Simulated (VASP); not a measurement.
# CsNaAg2O4 (Amm2) in VASP: single point with LDA

Aim: the single point of CsNaAg2O4 with LDA.

Everything below comes from runs of VASP 6.6.1. Logs are shortened: lines on timing, memory, paths and dates and some standing lists are left out, and cuts for length are marked.

### 1 The cell of the first run

It takes space group Amm2 (No. 38, orthorhombic). Conventional cell: a = 5.994 Å, b = 5.031 Å, c = 12.055 Å, α = 90.00°, β = 90.00°, γ = 90.00°. Cs (site symmetry mm2) has 6 O at 2.81 to 3.08 Å and 3 Ag at 3.43 to 3.69 Å within 3.7 Å. Na (site symmetry mm2) has 6 O at 2.40 to 3.25 Å and 1 Ag at 3.23 Å within 3.3 Å. Ag (site symmetry mm2) has 4 O at 2.00 to 2.01 Å within 2.7 Å. Within 2.7 Å of Ag (site symmetry mm2) lie 4 O at 2.03 to 2.04 Å. Within 2.8 Å of O (site symmetry m) lie 2 Ag at 2.01 to 2.04 Å and 1 Na at 2.40 Å and 1 O at 2.71 Å. Within 3.1 Å of O (site symmetry m) lie 2 Ag at 2.00 to 2.03 Å and 3 O at 2.71 to 3.05 Å and 1 Cs at 2.81 Å.

### 2 Single point, LDA

Input file INCAR:

```
PREC = Accurate
ENCUT = 520
EDIFF = 1E-6
ISMEAR = 0
SIGMA = 0.01
LREAL = F
LASPH = T
NELM = 80
ALGO = Normal
ISIF = 2
LWAVE = F
LCHARG = F
GGA = CA
NBANDS = 41
```

Input file KPOINTS:

```
regular mesh
0
Gamma
  4 6 6
```

Input file POSCAR:

```
CsNaAg2O4
1.0
    5.9944495740      0.0000000000      0.0000000000
    0.0000000000      5.0309553070      0.0000000000
    0.0000000000      2.5154776540      6.0276404840
Cs Na Ag O
1 1 2 4
Direct
    0.7500000000      0.6969426880      0.6061146240
    0.2500000000      0.2734146400      0.4531707200
    0.2500000000      0.0054223303      0.9891553394
    0.7500000000      0.0032278359      0.9935443282
    0.4986863606      0.1177199637      0.7645600726
    0.0046960015      0.8927762893      0.2144474214
    0.4953039985      0.8927762893      0.2144474214
    0.0013136394      0.1177199637      0.7645600726
```

Potentials or basis: VASP PAW LDA potentials, release 64 (Cs_sv, Na_pv, Ag, O).

The run is started by

```console
$ cat potpaw_LDA.64/Cs_sv/POTCAR potpaw_LDA.64/Na_pv/POTCAR potpaw_LDA.64/Ag/POTCAR potpaw_LDA.64/O/POTCAR > POTCAR
$ mpirun -np 1 vasp_std > vasp.out
```

OUTCAR:

```text
PREC = Accurate
   ENCUT = 520
   EDIFF = 1E-6
   ISMEAR = 0
   LREAL = F
   LASPH = T
   NELM = 80
   ISIF = 2
   GGA = CA

 ion  position               nearest neighbor table
   1  0.750  0.697  0.606-
   2  0.250  0.273  0.453-
   3  0.250  0.005  0.989-   6 2.00   7 2.00   5 2.01   8 2.01   4 3.00   4 3.00
   4  0.750  0.003  0.994-   6 2.03   7 2.03   5 2.04   8 2.04   3 3.00   3 3.00
   5  0.499  0.118  0.765-   3 2.01   4 2.04
   6  0.005  0.893  0.214-   3 2.00   4 2.03
   7  0.495  0.893  0.214-   3 2.00   4 2.03
   8  0.001  0.118  0.765-   3 2.01   4 2.04

  LATTYP: Found a base centered orthorhombic cell.
 ALAT       =     5.0309553070
 B/A-ratio  =     2.3962210420
 C/A-ratio  =     1.1915131835

  Lattice vectors:

 A1 = (   0.0000000000,   2.5154776530,  -6.0276404840)
 A2 = (   0.0000000000,   2.5154776540,   6.0276404840)
 A3 = (   5.9944495740,   0.0000000000,   0.0000000000)

Analysis of symmetry for initial positions (statically):
=====================================================================
 Subroutine PRICEL returns:
 Original cell was already a primitive cell.

 Routine SETGRP: Setting up the symmetry group for a
 base centered orthorhombic supercell.

 Subroutine GETGRP returns: Found  4 space group operations
 (whereof  2 operations were pure point group operations)
 out of a pool of  8 trial point group operations.

The static configuration has the point symmetry C_1h.
 The point group associated with its full space group is C_2v.

Analysis of symmetry for dynamics (positions and initial velocities):
=====================================================================
 Subroutine PRICEL returns:
 Original cell was already a primitive cell.

 Routine SETGRP: Setting up the symmetry group for a
 base centered orthorhombic supercell.

 Subroutine GETGRP returns: Found  4 space group operations
 (whereof  2 operations were pure point group operations)
 out of a pool of  8 trial point group operations.

The dynamic configuration has the point symmetry C_1h.
 The point group associated with its full space group is C_2v.

 Subroutine INISYM returns: Found  4 space group operations
 (whereof  2 operations are pure point group operations),
 and found     1 'primitive' translations

----------------------------------------------------------------------------------------

                                     Primitive cell

  volume of cell :     181.7804

  direct lattice vectors                    reciprocal lattice vectors
     5.994449574  0.000000000  0.000000000     0.166820988  0.000000000  0.000000000
     0.000000000  5.030955307  0.000000000     0.000000000  0.198769406 -0.082951198
     0.000000000  2.515477654  6.027640484     0.000000000  0.000000000  0.165902396

  length of vectors
     5.994449574  5.030955307  6.531468260     0.166820988  0.215383793  0.165902396

  position of ions in fractional coordinates (direct lattice)
     0.750000000  0.696942688  0.606114624
     0.250000000  0.273414640  0.453170720
     0.250000000  0.005422330  0.989155339
     0.750000000  0.003227836  0.993544328
     0.498686361  0.117719964  0.764560073
     0.004696002  0.892776289  0.214447421
     0.495303998  0.892776289  0.214447421
     0.001313639  0.117719964  0.764560073

  ion indices of the primitive-cell ions
   primitive index   ion index
                 1           1
                 2           2
                 3           3
                 4           4
                 5           5
                 6           6
                 7           7
                 8           8

----------------------------------------------------------------------------------------

 KPOINTS: regular mesh

Automatic generation of k-mesh.
 Grid dimensions read from file:
 generate k-points for:    4    6    6

 Generating k-lattice:

  Cartesian coordinates                     Fractional coordinates (reciprocal lattice)
     0.041705247  0.000000000  0.000000000     0.250000000  0.000000000  0.000000000
     0.000000000  0.033128234 -0.013825200     0.000000000  0.166666667  0.000000000
     0.000000000  0.000000000  0.027650399     0.000000000  0.000000000  0.166666667

  Length of vectors
     0.041705247  0.035897299  0.027650399

  Shift w.r.t. Gamma in fractional coordinates (k-lattice)
     0.000000000  0.000000000  0.000000000

 Subroutine IBZKPT returns following result:
 ===========================================

 Found     39 irreducible k-points:

 Following reciprocal coordinates:
            Coordinates               Weight
  0.000000  0.000000  0.000000      1.000000
  0.250000  0.000000  0.000000      2.000000
  0.500000  0.000000  0.000000      1.000000
  0.000000  0.166667  0.000000      4.000000
  0.250000  0.166667  0.000000      8.000000
  0.500000  0.166667  0.000000      4.000000
[... 16 lines left out ...]
  0.250000 -0.333333  0.166667      8.000000
  0.500000 -0.333333  0.166667      4.000000
 [... further k-points ...]
   k-points           NKPTS =     39   k-points in BZ     NKDIM =     39   number of bands    NBANDS=     41
   number of dos      NEDOS =    301   number of ions     NIONS =      8
   total plane-waves  NPLWV =  96000
   dimension x,y,z NGX =    48 NGY =   40 NGZ =   50
   dimension x,y,z NGXF=    96 NGYF=   80 NGZF=  100
   ions per type =               1   1   2   4
   NGX,Y,Z   is equivalent  to a cutoff of  13.31, 13.22, 12.73 a.u.
   NGXF,Y,Z  is equivalent  to a cutoff of  26.62, 26.44, 25.45 a.u.
 SYSTEM =  unknown system
   PREC   = accura    normal or accurate (medium, high low for compatibility)
   ISTART =      0    job   : 0-new  1-cont  2-samecut
   ICHARG =      2    charge: 1-file 2-atom 10-const
   ISPIN  =      1    spin polarized calculation?
   LNONCOLLINEAR =      F non collinear calculations
   LSORBIT =      F    spin-orbit coupling
   LASPH  =      T    aspherical Exc in radial PAW
   ENCUT  =  520.0 eV  38.22 Ry    6.18 a.u.  11.15  9.35 12.14*2*pi/ulx,y,z
   NELM   =     80;   NELMIN=  2; NELMDL= -5     # of ELM steps
   EDIFF  = 0.1E-05   stopping-criterion for ELM
   LREAL  =      F    real-space projection
   EDIFFG = 0.1E-04   stopping-criterion for IOM
   NSW    =      0    number of steps for IOM
   IBRION =     -1    ionic relax: 0-MD 1-quasi-New 2-CG
   NFREE  =      0    steps in history (QN), initial steepest desc. (CG)
   ISIF   =      2    stress and relaxation
   ISYM   =      2    0-nonsym 1-usesym 2-fastsym
   POTIM  = 0.5000    time-step for ionic-motion
   TEBEG  =    0.0;   TEEND  =   0.0 temperature during run
   PSTRESS=    0.0 pullay stress
   NELECT =      62.0000    total number of electrons
   NUPDOWN=      -1.0000    fix difference up-down
   EMIN   =  10.00;   EMAX   =-10.00  energy-range for DOS
   EFERMI =   0.00;   METHOD = LEGACY
   ISMEAR =     0;   SIGMA  =   0.01  broadening in eV -4-tet -1-fermi 0-gaus
   EFERMI_NEDOS =   21; number of points for ismear=-14 and -15
   IALGO  =     38    algorithm
   IMIX   =      4    mixing-type and parameters
     AMIX     =   0.40;   BMIX     =  1.00
     AMIX_MAG =   1.60;   BMIX_MAG =  1.00
  volume/ion in A,a.u.               =      22.72       153.34
  Fermi-wavevector in a.u.,A,eV,Ry     =   1.143816  2.161500 17.800722  1.308316
  Thomas-Fermi vector in A             =   2.280510
   LORBIT       =      0    0 simple, 1 ext, 2 COOP (PROOUT), +10 PAW based schemes
   GGA     = CA    functional components
   LHFCALC =     F    Hartree Fock is set to
   AEXX    =    0.0000 exact exchange contribution
   IVDW    =     0    specifies the selected vdW correction
   LEPSILON=     F    determine dielectric tensor
   LRPA    =     F    only Hartree local field effects (RPA)
 non-spin polarized calculation
 Gauss-broadening in eV      SIGMA  =   0.01
  energy-cutoff  :      520.00
  volume of cell :      181.78
 maximum number of plane-waves:      4934
 NGX is ok and might be reduce to    48
   NGX = 23   NGY = 19   NGZ = 25

 number of electron      61.9999994 magnetization

 Free energy of the ion-electron system (eV)
  ---------------------------------------------------
  ext. energy  EPLUGINS =         0.00000000
  ---------------------------------------------------
  free energy    TOTEN  =       -37.50139534 eV

  energy without entropy =      -37.50139534  energy(sigma->0) =      -37.50139534

 E-fermi :   0.2583     XC(G=0):  -8.4388

 val. band max:        0.1226313724   @ k =   0.0000   0.3333   0.1667
 cond. band min:       0.7569674556   @ k =   0.5000   0.0000   0.5000
 fundamental gap:      0.6343360832
 Fermi energy:         0.2582705109

 k-point     1 :       0.0000    0.0000    0.0000
  band No.  band energies     occupation
      1     -22.8356      2.00000
      2     -22.8123      2.00000
      3     -22.8123      2.00000
      4     -19.4733      2.00000
      5     -16.7907      2.00000
      6     -16.3190      2.00000
[... 33 lines left out ...]
     40       7.6296      0.00000
     41       8.0198      0.00000

 k-point     2 :       0.2500    0.0000    0.0000
  band No.  band energies     occupation
      1     -22.8356      2.00000
      2     -22.8125      2.00000
      3     -22.8122      2.00000
      4     -19.4704      2.00000
      5     -16.7039      2.00000
      6     -16.2827      2.00000
[... 33 lines left out ...]
     40       8.0730      0.00000
     41       8.2037      0.00000

 k-point     3 :       0.5000    0.0000    0.0000
  band No.  band energies     occupation
      1     -22.8356      2.00000
      2     -22.8126      2.00000
      3     -22.8122      2.00000
      4     -19.4676      2.00000
      5     -16.5341      2.00000
      6     -16.4020      2.00000
[... 33 lines left out ...]
     40       7.6655      0.00000
     41       7.9313      0.00000

 k-point     4 :       0.0000    0.1667    0.0000
  band No.  band energies     occupation
      1     -22.8358      2.00000
      2     -22.8123      2.00000
      3     -22.8123      2.00000
      4     -19.4642      2.00000
      5     -16.8062      2.00000
      6     -16.3207      2.00000
[... 825 lines left out ...]
     40       7.8188      0.00000
     41       7.9806      0.00000

 k-point    23 :       0.2500   -0.3333    0.1667
  band No.  band energies     occupation
      1     -22.8362      2.00000
      2     -22.8123      2.00000
      3     -22.8123      2.00000
      4     -19.4420      2.00000
      5     -16.7535      2.00000
      6     -16.2852      2.00000
[... 33 lines left out ...]
     40       7.8908      0.00000
     41       8.4123      0.00000

 k-point    24 :       0.5000   -0.3333    0.1667
  band No.  band energies     occupation
      1     -22.8361      2.00000
      2     -22.8124      2.00000
      3     -22.8122      2.00000
      4     -19.4414      2.00000
      5     -16.5140      2.00000
      6     -16.4722      2.00000
[... 33 lines left out ...]
     40       7.8552      0.00000
     41       7.8611      0.00000

 [... further k-points ...]

------------------------ aborting loop because EDIFF is reached ----------------------------------------

  FORCE on cell =-STRESS in cart. coord.  units (eV):
  Direction    XX          YY          ZZ          XY          YZ          ZX
  --------------------------------------------------------------------------------------
  -------------------------------------------------------------------------------------
  Total       -7.6975344     -2.1226487     -7.0123563      0.0000000     -0.0000000      0.0000000
  in kB      -67.8445721    -18.7086133    -61.8055459      0.0000000     -0.0000000      0.0000000
  external PRESSURE =     -49.4529104 kB  Pullay stress =       0.0000000 kB

 VOLUME and BASIS-vectors are now :
 -----------------------------------------------------------------------------
  energy-cutoff  :      520.00
  volume of cell :      181.78
      direct lattice vectors                 reciprocal lattice vectors
     5.994449574  0.000000000  0.000000000     0.166820988  0.000000000  0.000000000
     0.000000000  5.030955307  0.000000000     0.000000000  0.198769406 -0.082951198
     0.000000000  2.515477654  6.027640484     0.000000000  0.000000000  0.165902396

 POSITION                                       TOTAL-FORCE (eV/Angst)
 -----------------------------------------------------------------------------------
      4.49584      5.03096      3.65344         0.000000     -0.000000     -0.075233
      1.49861      2.51548      2.73155         0.000000      0.000000      0.175216
      1.49861      2.51548      5.96227         0.000000      0.000000      0.001701
      4.49584      2.51548      5.98873         0.000000     -0.000000     -0.076727
      2.98935      2.51548      4.60849         0.002581      0.000000      0.640437
      0.02815      5.03096      1.29261        -0.055269     -0.000000     -0.652915
      2.96907      5.03096      1.29261         0.055269     -0.000000     -0.652915
      0.00787      2.51548      4.60849        -0.002581      0.000000      0.640437
 -----------------------------------------------------------------------------------
    total drift:                                0.000000     -0.000065     -0.000100

  FREE ENERGIE OF THE ION-ELECTRON SYSTEM (eV)
  ---------------------------------------------------
  free  energy   TOTEN  =       -37.5013953400 eV

  energy  without entropy=      -37.5013953400  energy(sigma->0) =      -37.50139534
```

It took 4.9 min on 1 thread of Intel Xeon Platinum 8259CL at 2.50GHz (Skylake/Cascade Lake), shared host; peak memory 0.41 GiB.

Results:

- Free energy: -37.5014 eV
- Pressure: -4.9 GPa
- Largest force: 0.655 eV/Å
- Band gap on the k mesh: 0.63 eV (least direct gap 1.09 eV)

Forces in eV/Å, atoms in the order of the input:
```
Cs   0.000  0.000 -0.075
Na   0.000  0.000  0.175
Ag   0.000  0.000  0.002
Ag   0.000  0.000 -0.077
O    0.003  0.000  0.640
O   -0.055  0.000 -0.653
O    0.055  0.000 -0.653
O   -0.003  0.000  0.640
```

Levels at points of the mesh, in eV from the valence-band top:
```tsv
k point	band 27	band 28	band 29	band 30	band 31	band 32	band 33	band 34	band 35	band 36
(0.00, 0.00, 0.00)	-1.50	-1.21	-1.15	-0.06	-0.02	1.37	1.99	2.56	5.56	6.57
(0.50, 0.00, 0.00)	-1.21	-0.96	-0.79	-0.62	-0.40	0.95	1.28	3.97	4.25	6.62
(0.00, 0.50, 0.00)	-1.52	-1.24	-0.96	-0.25	-0.01	1.32	1.99	4.12	4.80	5.14
(0.50, 0.50, 0.00)	-1.14	-1.00	-0.81	-0.60	-0.47	0.83	1.42	4.49	4.79	5.57
(0.00, 0.00, 0.50)	-1.53	-1.48	-1.01	-0.15	-0.12	1.29	2.02	3.85	4.31	6.07
(0.50, 0.00, 0.50)	-1.16	-1.08	-0.62	-0.48	-0.46	0.63	1.22	4.38	5.01	5.37
```

Caveat: the cell stands under tension; spin-orbit coupling is left out, which moves the levels of the heavy elements. A k mesh can miss the band edges.
